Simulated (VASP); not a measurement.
These are modified Becke-Johnson potential (mBJ) with spin-orbit coupling, VASP's PBE PAW potentials (set 64) (plane waves; VASP 6.6.1) values and carry that method's errors.

VASP input:

### INCAR
```
SYSTEM = In4AsSb3
PREC = Accurate
ENCUT = 400
EDIFF = 1E-6
NELM = 200
ALGO = Normal
LREAL = .FALSE.
LASPH = .TRUE.
ISMEAR = 0
SIGMA = 0.05
METAGGA = MBJ
LMIXTAU = .TRUE.
LMAXMIX = 4
LWAVE = .FALSE.
LCHARG = .FALSE.
ISIF = 0
LSORBIT = .TRUE.
MAGMOM = 0 0 0 0 0 0 0 0 0 0 0 0 0 0 0 0 0 0 0 0 0 0 0 0
GGA_COMPAT = .FALSE.
```

### POSCAR
```
In4AsSb3
1
    6.5273519389     0.0000000000     0.0000000000
    0.0000000000     6.5273519389     0.0000000000
    0.0000000000     0.0000000000     6.5273519389
In Sb As
4 3 1
Direct
  0.0084008333   0.9915991667   0.9915991667
  0.4915991667   0.5084008333   0.9915991667
  0.4915991667   0.9915991667   0.5084008333
  0.0084008333   0.5084008333   0.5084008333
  0.2500000000   0.2500000000   0.2500000000
  0.7500000000   0.7500000000   0.2500000000
  0.7500000000   0.2500000000   0.7500000000
  0.2500000000   0.7500000000   0.7500000000
```

File KPOINTS:
```
Automatic mesh
0
gamma
 4 4 4
```

POTCAR, in this order: In_d Sb As (PBE.64 set). Program: vasp_ncl. Read from the step before: WAVECAR.

Output of the run:

OSZICAR:
```
       N       E                     dE             d eps       ncg     rms          rms(c)
DAV:   1     0.216391555323E+04    0.21639E+04   -0.27554E+00  2454   0.122E+01    0.266E+00
DAV:   2     0.216367878489E+04   -0.23677E+00   -0.38952E+00  1892   0.138E+01    0.401E+00
DAV:   3     0.216375223162E+04    0.73447E-01   -0.10411E-01  2308   0.167E+00    0.420E+00
DAV:   4     0.216365150225E+04   -0.10073E+00   -0.35291E-02  2124   0.599E-01    0.458E+00
DAV:   5     0.216401220526E+04    0.36070E+00   -0.36994E-02  2016   0.924E-01    0.286E+00
DAV:   6     0.216562499573E+04    0.16128E+01   -0.17528E-01  2170   0.373E+00    0.348E+00
DAV:   7     0.216566105584E+04    0.36060E-01   -0.29441E-02  2022   0.879E-01    0.292E+00
DAV:   8     0.216556087852E+04   -0.10018E+00   -0.11624E-02  1994   0.425E-01    0.101E+00
DAV:   9     0.216564918231E+04    0.88304E-01   -0.19981E-02  1964   0.589E-01    0.779E-01
DAV:  10     0.216571842780E+04    0.69245E-01   -0.10204E-02  1972   0.379E-01    0.719E-01
DAV:  11     0.216573914933E+04    0.20722E-01   -0.11449E-03  2268   0.167E-01    0.738E-01
DAV:  12     0.216571721137E+04   -0.21938E-01   -0.46137E-04  2082   0.101E-01    0.872E-01
DAV:  13     0.216576468997E+04    0.47479E-01   -0.45882E-04  2240   0.164E-01    0.118E-01
DAV:  14     0.216574546017E+04   -0.19230E-01   -0.35833E-04  2008   0.118E-01    0.895E-02
DAV:  15     0.216574574594E+04    0.28577E-03   -0.33722E-05  2536   0.311E-02    0.103E-01
DAV:  16     0.216574208001E+04   -0.36659E-02   -0.23656E-06  1622   0.725E-03    0.732E-02
DAV:  17     0.216574306417E+04    0.98416E-03   -0.10477E-05  1568   0.176E-02    0.625E-02
DAV:  18     0.216574168833E+04   -0.13758E-02   -0.61576E-05  2168   0.518E-02    0.249E-01
DAV:  19     0.216574568812E+04    0.39998E-02   -0.13744E-05  1596   0.218E-02    0.234E-01
DAV:  20     0.216574510195E+04   -0.58617E-03   -0.81598E-06  1704   0.180E-02    0.193E-01
DAV:  21     0.216574624464E+04    0.11427E-02   -0.47034E-06  1560   0.977E-03    0.142E-01
DAV:  22     0.216574648685E+04    0.24221E-03   -0.33770E-06  1630   0.973E-03    0.110E-01
DAV:  23     0.216574661664E+04    0.12979E-03   -0.17641E-06  1560   0.631E-03    0.867E-02
DAV:  24     0.216574872601E+04    0.21094E-02   -0.11937E-06  1484   0.464E-03    0.510E-02
DAV:  25     0.216575013678E+04    0.14108E-02   -0.10740E-06  1536   0.688E-03    0.191E-02
DAV:  26     0.216575052065E+04    0.38388E-03   -0.26353E-07  1096   0.313E-03    0.130E-02
DAV:  27     0.216575050881E+04   -0.11840E-04   -0.27237E-07  1108   0.397E-03    0.489E-03
DAV:  28     0.216575076576E+04    0.25694E-03   -0.15149E-07  1108   0.269E-03    0.237E-03
DAV:  29     0.216575066507E+04   -0.10069E-03   -0.10992E-07  1108   0.248E-03    0.294E-04
DAV:  30     0.216575066091E+04   -0.41595E-05   -0.47798E-08  1102   0.157E-03    0.104E-03
DAV:  31     0.216575067976E+04    0.18853E-04   -0.28023E-08  1108   0.101E-03    0.641E-04
DAV:  32     0.216575068026E+04    0.49862E-06   -0.17617E-08  1102   0.844E-04
   1 F= 0.21657507E+04 E0= 0.21657511E+04  d E =-.881556E-03  mag=     0.0000    -0.0000     0.0000
```

**OUTCAR**
```
------------------------ aborting loop because EDIFF is reached ----------------------------------------
  volume of cell :      278.11
      direct lattice vectors                 reciprocal lattice vectors
     6.527351939  0.000000000  0.000000000     0.153201483  0.000000000  0.000000000
     0.000000000  6.527351939  0.000000000     0.000000000  0.153201483  0.000000000
     0.000000000  0.000000000  6.527351939     0.000000000  0.000000000  0.153201483
 POSITION                                       TOTAL-FORCE (eV/Angst)
 -----------------------------------------------------------------------------------
      0.05484      6.47252      6.47252        -0.221865      0.221865      0.221865
      3.20884      3.31851      6.47252         0.221865     -0.221865      0.221865
      3.20884      6.47252      3.31851         0.221865      0.221865     -0.221865
      0.05484      3.31851      3.31851        -0.221865     -0.221865     -0.221865
      1.63184      1.63184      1.63184         0.000000     -0.000000      0.000000
      4.89551      4.89551      1.63184        -0.000000     -0.000000      0.000000
      4.89551      1.63184      4.89551         0.000000      0.000000      0.000000
      1.63184      4.89551      4.89551         0.000000     -0.000000      0.000000
 -----------------------------------------------------------------------------------
    total drift:                               -0.000000     -0.000000     -0.000000
  FREE ENERGIE OF THE ION-ELECTRON SYSTEM (eV)
  ---------------------------------------------------
  free  energy   TOTEN  =      2165.7506802623 eV

  energy  without entropy=     2165.7515618180  energy(sigma->0) =     2165.75112104

     CMBJ =    1.0000

     CMBJA=   -0.0120

     CMBJB=    1.0230

     CMBJE=    0.5000

    CMBJ =    1.2092

 Ion:    1  E_soc:     -0.0676021

 Ion:    2  E_soc:     -0.0676021

 Ion:    3  E_soc:     -0.0676021

 Ion:    4  E_soc:     -0.0676021

 Ion:    5  E_soc:     -0.1270706

 Ion:    6  E_soc:     -0.1270706

 Ion:    7  E_soc:     -0.1270706

 Ion:    8  E_soc:     -0.0251373
```
(Selected blocks of OUTCAR.)

OUTCAR:
```
 val. band max:        4.4379914991   @ k =   0.0000   0.0000   0.0000

 cond. band min:       4.4379916588   @ k =   0.0000   0.0000   0.0000


 Fermi energy:         4.4379916575

 k-point     1 :       0.0000    0.0000    0.0000
  band No.  band energies     occupation
      1     -11.1788      1.00000
      2     -11.1788      1.00000
      3     -11.1788      1.00000
      4     -11.1788      1.00000
      5     -11.1783      1.00000
      6     -11.1783      1.00000
      7     -11.1632      1.00000
      8     -11.1632      1.00000
      9     -11.1632      1.00000
     10     -11.1632      1.00000
     11     -11.1489      1.00000
     12     -11.1489      1.00000
     13     -11.1489      1.00000
     14     -11.1489      1.00000
     15     -11.1378      1.00000
     16     -11.1378      1.00000
     17     -10.3559      1.00000
     18     -10.3559      1.00000
     19     -10.3474      1.00000
     20     -10.3474      1.00000
     21     -10.3474      1.00000
     22     -10.3474      1.00000
     23     -10.3414      1.00000
     24     -10.3414      1.00000
     25     -10.2800      1.00000
     26     -10.2800      1.00000
     27     -10.2782      1.00000
     28     -10.2782      1.00000
     29     -10.2782      1.00000
     30     -10.2782      1.00000
     31     -10.2753      1.00000
     32     -10.2753      1.00000
     33     -10.2734      1.00000
     34     -10.2734      1.00000
     35     -10.2734      1.00000
     36     -10.2734      1.00000
     37     -10.2649      1.00000
     38     -10.2649      1.00000
     39     -10.2649      1.00000
     40     -10.2649      1.00000
     41      -6.3558      1.00000
     42      -6.3558      1.00000
     43      -4.9913      1.00000
     44      -4.9913      1.00000
     45      -4.0907      1.00000
     46      -4.0907      1.00000
     47      -4.0907      1.00000
     48      -4.0907      1.00000
     49      -1.0752      1.00000
     50      -1.0752      1.00000
     51      -1.0752      1.00000
...
```

mBJ is a potential without an energy functional, so only the levels count.

The cell's shape comes from a PBE relaxation.
